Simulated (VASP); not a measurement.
All values below come from PBE GGA, VASP's PBE PAW potentials (set 64) (plane waves; VASP).

Input for VASP

INCAR:
```
# general
SYSTEM  = HfC(100) slab
PREC    = Normal
ENCUT   = 450
LREAL   = .FALSE.
LASPH   = .TRUE.

# electronic loop
EDIFF   = 1E-5   # SCF stop (eV)
NELM    = 100   # most electronic steps
NELMIN  = 4
ALGO    = Normal   # blocked Davidson
LMAXMIX = 6

# smearing
ISMEAR  = 1
SIGMA   = 0.1   # width (eV)

# functional
GGA     = PE   # PBE

# ions
IBRION  = 2
NSW     = 50   # most ionic steps
ISIF    = 2
EDIFFG  = -0.03   # ionic stop

# output
LWAVE   = .TRUE.
LCHARG  = .FALSE.

# other
LDIPOL  = .TRUE.
IDIPOL  = 3
DIPOL   = 0.5 0.5 0.5
```

**KPOINTS**
```
Automatic mesh
0
gamma
 8 8 1
0 0 0
```

POSCAR:
```
HfC(100) slab
1
    3.2861219628    -0.0000000000    -0.0000000000
   -0.0000000000     3.2861219628     0.0000000000
    0.0000000000     0.0000000000    33.6126465676
Hf C
8 8
Direct
  0.0000000000   0.5000000000   0.2580450000
  0.5000000000   0.0000000000   0.3271750000
  0.0000000000   0.5000000000   0.3963050000
  0.5000000000   0.0000000000   0.4654350000
  0.0000000000   0.5000000000   0.5345650000
  0.5000000000   0.0000000000   0.6036950000
  0.0000000000   0.5000000000   0.6728250000
  0.5000000000   0.0000000000   0.7419550000
  0.0000000000   0.5000000000   0.3271750000
  0.5000000000   0.0000000000   0.2580450000
  0.0000000000   0.5000000000   0.4654350000
  0.5000000000   0.0000000000   0.3963050000
  0.0000000000   0.5000000000   0.6036950000
  0.5000000000   0.0000000000   0.5345650000
  0.0000000000   0.5000000000   0.7419550000
  0.5000000000   0.0000000000   0.6728250000
```

POTCAR, in this order: Hf_pv C (PBE.64 set). Program: vasp_std.

What VASP printed:

### OSZICAR
```
...
DAV:   6    -0.166551339915E+03    0.27713E+02   -0.16132E+02  2312   0.315E+01    0.109E+02
DAV:   7    -0.166790791623E+03   -0.23945E+00   -0.19134E+01  2380   0.151E+01    0.148E+01
DAV:   8    -0.165890676142E+03    0.90012E+00   -0.51969E+00  2484   0.757E+00    0.494E+00
DAV:   9    -0.165914596876E+03   -0.23921E-01   -0.78804E-01  2428   0.303E+00    0.365E+00
DAV:  10    -0.165908541893E+03    0.60550E-02   -0.18880E-01  2516   0.194E+00    0.151E+00
DAV:  11    -0.165917536914E+03   -0.89950E-02   -0.17307E-01  2601   0.258E+00    0.120E+00
DAV:  12    -0.165899200076E+03    0.18337E-01   -0.31635E-02  2564   0.135E+00    0.611E-01
DAV:  13    -0.165898942229E+03    0.25785E-03   -0.12709E-02  2585   0.561E-01    0.184E-01
DAV:  14    -0.165899545553E+03   -0.60332E-03   -0.38788E-03  2316   0.248E-01    0.216E-01
DAV:  15    -0.165899544194E+03    0.13598E-05   -0.58160E-04  2497   0.129E-01    0.143E-01
DAV:  16    -0.165900117886E+03   -0.57369E-03   -0.25562E-04  2140   0.736E-02    0.705E-02
DAV:  17    -0.165901081478E+03   -0.96359E-03   -0.75955E-04  2344   0.735E-02    0.130E-01
DAV:  18    -0.165901267114E+03   -0.18564E-03   -0.12045E-04  2100   0.379E-02    0.722E-02
DAV:  19    -0.165901550250E+03   -0.28314E-03   -0.68614E-05  1891   0.310E-02    0.278E-02
DAV:  20    -0.165901805704E+03   -0.25545E-03   -0.39973E-05  1699   0.195E-02    0.372E-02
DAV:  21    -0.165901894461E+03   -0.88757E-04   -0.18461E-05  1563   0.102E-02    0.251E-02
DAV:  22    -0.165901934504E+03   -0.40043E-04   -0.72336E-06  1494   0.854E-03    0.584E-03
DAV:  23    -0.165901962073E+03   -0.27569E-04   -0.22416E-06  1332   0.510E-03    0.321E-03
DAV:  24    -0.165901985477E+03   -0.23404E-04   -0.14394E-06  1382   0.299E-03    0.455E-03
DAV:  25    -0.165902008719E+03   -0.23242E-04   -0.52626E-06  1464   0.258E-03    0.392E-03
DAV:  26    -0.165902018019E+03   -0.92997E-05   -0.37125E-07  1301   0.218E-03
   1 F= -.16590202E+03 E0= -.16590239E+03  d E =-.165902E+03
       N       E                     dE             d eps       ncg     rms          rms(c)
DAV:   1    -0.165913452399E+03   -0.11444E-01   -0.41816E+01  2026   0.241E+01    0.764E+00
DAV:   2    -0.166060714881E+03   -0.14726E+00   -0.17937E+00  2372   0.542E+00    0.269E+00
DAV:   3    -0.166146045359E+03   -0.85330E-01   -0.56200E-01  2644   0.470E+00    0.256E+00
DAV:   4    -0.166047706858E+03    0.98339E-01   -0.31848E-01  2756   0.401E+00    0.120E+00
DAV:   5    -0.166052689770E+03   -0.49829E-02   -0.62020E-02  2372   0.810E-01    0.947E-01
DAV:   6    -0.166046350448E+03    0.63393E-02   -0.15563E-02  3112   0.803E-01    0.440E-01
DAV:   7    -0.166047098927E+03   -0.74848E-03   -0.69444E-03  2248   0.275E-01    0.263E-01
DAV:   8    -0.166046817328E+03    0.28160E-03   -0.11355E-03  2420   0.113E-01    0.132E-01
DAV:   9    -0.166046812799E+03    0.45289E-05   -0.11624E-04  2388   0.497E-02    0.755E-02
DAV:  10    -0.166046851916E+03   -0.39117E-04   -0.21952E-05  1643   0.263E-02    0.224E-02
DAV:  11    -0.166046874905E+03   -0.22989E-04   -0.21360E-05  1668   0.279E-02    0.196E-02
DAV:  12    -0.166046888251E+03   -0.13346E-04   -0.57108E-06  1342   0.118E-02    0.848E-03
DAV:  13    -0.166046899396E+03   -0.11145E-04   -0.22149E-06  1355   0.695E-03    0.420E-03
DAV:  14    -0.166046916520E+03   -0.17124E-04   -0.41841E-06  1373   0.562E-03    0.526E-03
DAV:  15    -0.166046917898E+03   -0.13783E-05   -0.10040E-06  1283   0.358E-03
   2 F= -.16604692E+03 E0= -.16604670E+03  d E =-.144900E+00
       N       E                     dE             d eps       ncg     rms          rms(c)
DAV:   1    -0.166046887028E+03    0.29492E-04   -0.40977E-01  2010   0.258E+00    0.846E-01
DAV:   2    -0.166048151740E+03   -0.12647E-02   -0.16402E-02  2364   0.553E-01    0.277E-01
DAV:   3    -0.166048662072E+03   -0.51033E-03   -0.42818E-03  2636   0.441E-01    0.186E-01
DAV:   4    -0.166048299037E+03    0.36303E-03   -0.30653E-03  2708   0.490E-01    0.158E-01
DAV:   5    -0.166048111894E+03    0.18714E-03   -0.37743E-04  2342   0.134E-01    0.949E-02
DAV:   6    -0.166048059566E+03    0.52328E-04   -0.27597E-04  2347   0.114E-01    0.286E-02
DAV:   7    -0.166048069937E+03   -0.10371E-04   -0.13726E-04  2243   0.456E-02    0.503E-02
DAV:   8    -0.166048068970E+03    0.96656E-06   -0.70549E-06  1276   0.102E-02
   3 F= -.16604807E+03 E0= -.16604807E+03  d E =-.146051E+00
       N       E                     dE             d eps       ncg     rms          rms(c)
DAV:   1    -0.166047984323E+03    0.85614E-04   -0.20501E-02  2010   0.579E-01    0.184E-01
DAV:   2    -0.166048048835E+03   -0.64512E-04   -0.83042E-04  2364   0.121E-01    0.611E-02
DAV:   3    -0.166048075197E+03   -0.26361E-04   -0.19506E-04  2612   0.970E-02    0.387E-02
DAV:   4    -0.166048060353E+03    0.14844E-04   -0.16250E-04  2132   0.108E-01    0.395E-02
DAV:   5    -0.166048050187E+03    0.10166E-04   -0.19145E-05  1582   0.334E-02    0.196E-02
DAV:   6    -0.166048048628E+03    0.15587E-05   -0.12112E-05  1630   0.254E-02
   4 F= -.16604805E+03 E0= -.16604800E+03  d E =-.146031E+00
       N       E                     dE             d eps       ncg     rms          rms(c)
DAV:   1    -0.166049813911E+03   -0.17637E-02   -0.68977E-01  2010   0.341E+00    0.914E-01
DAV:   2    -0.166051075457E+03   -0.12615E-02   -0.18726E-02  2345   0.550E-01    0.432E-01
DAV:   3    -0.166051058317E+03    0.17140E-04   -0.11397E-03  2468   0.203E-01    0.224E-01
DAV:   4    -0.166051644239E+03   -0.58592E-03   -0.25722E-03  2694   0.412E-01    0.164E-01
DAV:   5    -0.166050978858E+03    0.66538E-03   -0.17551E-03  2753   0.353E-01    0.551E-02
DAV:   6    -0.166051005523E+03   -0.26666E-04   -0.23364E-04  2348   0.491E-02    0.442E-02
DAV:   7    -0.166050989848E+03    0.15675E-04   -0.14647E-05  1588   0.256E-02    0.303E-02
DAV:   8    -0.166050987014E+03    0.28341E-05   -0.30417E-05  1873   0.254E-02
   5 F= -.16605099E+03 E0= -.16605115E+03  d E =-.293839E-02
       N       E                     dE             d eps       ncg     rms          rms(c)
DAV:   1    -0.166051020447E+03   -0.30599E-04   -0.75340E-02  2010   0.113E+00    0.303E-01
DAV:   2    -0.166051159859E+03   -0.13941E-03   -0.20586E-03  2361   0.185E-01    0.144E-01
DAV:   3    -0.166051163776E+03   -0.39170E-05   -0.17014E-04  2508   0.838E-02    0.763E-02
DAV:   4    -0.166051256659E+03   -0.92883E-04   -0.42575E-04  2435   0.170E-01    0.678E-02
DAV:   5    -0.166051147587E+03    0.10907E-03   -0.21442E-04  2380   0.128E-01    0.188E-02
DAV:   6    -0.166051152632E+03   -0.50444E-05   -0.37890E-05  1940   0.259E-02
   6 F= -.16605115E+03 E0= -.16605138E+03  d E =-.310400E-02
       N       E                     dE             d eps       ncg     rms          rms(c)
DAV:   1    -0.166051151205E+03   -0.36174E-05   -0.10739E-03  2063   0.135E-01    0.377E-02
DAV:   2    -0.166051152754E+03   -0.15494E-05   -0.28836E-05  1950   0.244E-02    0.169E-02
DAV:   3    -0.166051153622E+03   -0.86754E-06   -0.87468E-06  1508   0.230E-02    0.988E-03
DAV:   4    -0.166051154256E+03   -0.63390E-06   -0.99445E-06  1521   0.314E-02
   7 F= -.16605115E+03 E0= -.16605143E+03  d E =-.310563E-02
       N       E                     dE             d eps       ncg     rms          rms(c)
DAV:   1    -0.166051090499E+03    0.63122E-04   -0.16157E-01  2010   0.166E+00    0.427E-01
DAV:   2    -0.166051719509E+03   -0.62901E-03   -0.66637E-03  2191   0.313E-01    0.167E-01
DAV:   3    -0.166051701522E+03    0.17986E-04   -0.15142E-04  2478   0.668E-02    0.108E-01
DAV:   4    -0.166051727477E+03   -0.25955E-04   -0.11872E-04  2268   0.786E-02    0.406E-02
DAV:   5    -0.166051726389E+03    0.10888E-05   -0.21723E-04  2329   0.123E-01    0.328E-02
DAV:   6    -0.166051702064E+03    0.24325E-04   -0.43679E-05  1849   0.581E-02    0.126E-02
DAV:   7    -0.166051702808E+03   -0.74426E-06   -0.98774E-06  1446   0.135E-02
   8 F= -.16605170E+03 E0= -.16605192E+03  d E =-.548553E-03
```

OUTCAR:
```
------------------------ aborting loop because EDIFF is reached ----------------------------------------
  FORCE on cell =-STRESS in cart. coord.  units (eV):
  Direction    XX          YY          ZZ          XY          YZ          ZX
  --------------------------------------------------------------------------------------
  Total       -4.7041591     -4.7041591     -1.6567704      0.0000000      0.0000000     -0.0000000
  in kB      -20.7645497    -20.7645497     -7.3131226      0.0000000      0.0000000     -0.0000000
  external PRESSURE =     -16.2807407 kB  Pullay stress =       0.0000000 kB
  volume of cell :      362.97
      direct lattice vectors                 reciprocal lattice vectors
     3.286121963  0.000000000  0.000000000     0.304310069  0.000000000  0.000000000
     0.000000000  3.286121963  0.000000000     0.000000000  0.304310069  0.000000000
     0.000000000  0.000000000 33.612646568     0.000000000  0.000000000  0.029750707
 POSITION                                       TOTAL-FORCE (eV/Angst)
 -----------------------------------------------------------------------------------
      3.28612      1.64306      8.74620        -0.000000      0.000000      0.024417
      1.64306      0.00000     11.01568        -0.000000     -0.000000      0.004691
      3.28612      1.64306     13.32544        -0.000000     -0.000000     -0.003162
      1.64306      0.00000     15.64682         0.000000     -0.000000     -0.005398
      0.00000      1.64306     17.96583        -0.000000     -0.000000      0.005398
      1.64306      0.00000     20.28720         0.000000     -0.000000      0.003162
      0.00000      1.64306     22.59696         0.000000     -0.000000     -0.004691
      1.64306      3.28612     24.86645        -0.000000     -0.000000     -0.024417
      0.00000      1.64306     10.96271        -0.000000     -0.000000      0.023315
      1.64306      0.00000      8.64613        -0.000000     -0.000000      0.029725
      0.00000      1.64306     15.64104         0.000000     -0.000000     -0.000306
      1.64306      3.28612     13.29756        -0.000000     -0.000000      0.017857
      0.00000      1.64306     20.31509        -0.000000     -0.000000     -0.017857
      1.64306      0.00000     17.97161        -0.000000     -0.000000      0.000306
      0.00000      1.64306     24.96651        -0.000000      0.000000     -0.029725
      1.64306      0.00000     22.64994         0.000000     -0.000000     -0.023315
 -----------------------------------------------------------------------------------
    total drift:                                0.000000      0.000000      0.000000
  FREE ENERGIE OF THE ION-ELECTRON SYSTEM (eV)
  ---------------------------------------------------
  free  energy   TOTEN  =      -166.0517028083 eV

  energy  without entropy=     -166.0523651578  energy(sigma->0) =     -166.05192359

 reached required accuracy - stopping structural energy minimisation
```
(Selected blocks of OUTCAR.)

### CONTCAR
```
HfC(100) slab
   1.00000000000000
     3.2861219627999998    0.0000000000000000    0.0000000000000000
     0.0000000000000000    3.2861219627999998    0.0000000000000000
     0.0000000000000000    0.0000000000000000   33.6126465676000024
  Hf              C
     8     8
Direct
     1.0000000000000000    0.5000000000000000    0.2602055667154707
     0.5000000000000000    0.0000000000000000    0.3277244113230728
     1.0000000000000000    0.5000000000000000    0.3964413212586785
     0.5000000000000000    0.0000000000000000    0.4655039961959547
     0.0000000000000000    0.5000000000000000    0.5344960038040452
     0.5000000000000000    0.0000000000000000    0.6035586787413214
     0.0000000000000000    0.5000000000000000    0.6722755886769272
     0.5000000000000000    1.0000000000000000    0.7397944332845293
     0.0000000000000000    0.5000000000000000    0.3261483504683307
     0.5000000000000000    0.0000000000000000    0.2572286277586397
     0.0000000000000000    0.5000000000000000    0.4653319164562420
     0.5000000000000000    1.0000000000000000    0.3956117456522966
     0.0000000000000000    0.5000000000000000    0.6043882543477035
     0.5000000000000000    0.0000000000000000    0.5346680835437581
     0.0000000000000000    0.5000000000000000    0.7427713722413604
     0.5000000000000000    0.0000000000000000    0.6738516495316693
```

File OUTCAR:
```
 val. band max:        1.4212759044   @ k =   0.2500   0.2500   0.0000

 cond. band min:       1.4985145558   @ k =   0.1250   0.0000   0.0000


 Fermi energy:         1.4811958913

 k-point     1 :       0.0000    0.0000    0.0000
  band No.  band energies     occupation
      1     -28.7174      2.00000
      2     -28.7081      2.00000
      3     -28.6483      2.00000
      4     -28.5481      2.00000
      5     -28.4171      2.00000
      6     -28.3321      2.00000
      7     -28.3321      2.00000
      8     -28.2931      2.00000
      9     -28.2931      2.00000
     10     -28.2790      2.00000
     11     -28.2467      2.00000
     12     -28.2467      2.00000
     13     -28.2073      2.00000
     14     -28.2073      2.00000
     15     -28.1742      2.00000
     16     -28.1742      2.00000
     17     -28.1706      2.00000
     18     -28.1370      2.00000
     19     -28.1370      2.00000
     20     -28.1191      2.00000
     21     -28.0756      2.00000
     22     -28.0756      2.00000
     23     -28.0736      2.00000
     24     -28.0736      2.00000
     25     -10.7197      2.00000
     26     -10.3686      2.00000
     27      -9.8821      2.00000
     28      -9.3763      2.00000
     29      -9.0184      2.00000
     30      -8.9395      2.00000
     31      -8.6442      2.00000
     32      -8.6327      2.00000
     33      -2.0883      2.00000
     34      -2.0837      2.00000
     35      -1.5003      2.00000
     36      -1.4714      2.00000
     37      -0.7952      2.00000
     38      -0.3200      2.00000
     39      -0.2500      2.00000
     40      -0.0173      2.00000
     41       0.2777      2.00000
     42       0.3540      2.00000
     43       0.8388      2.00000
     44       1.1048      2.00000
     45       1.1048      2.00000
     46       1.1099      2.00000
     47       1.1099      2.00000
     48       1.2555      2.00640
     49       1.2555      2.00640
     50       1.2801      2.01546
     51       1.2801      2.01546
...
```

At this cut-off the stress carries a Pulay error, which pulls relaxed volumes low. Unless said otherwise, spin-orbit coupling is left out, though it shifts the bands of the heavy elements here.

The cell is a thin slab with vacuum, built from HfC (rock salt): (100) face.
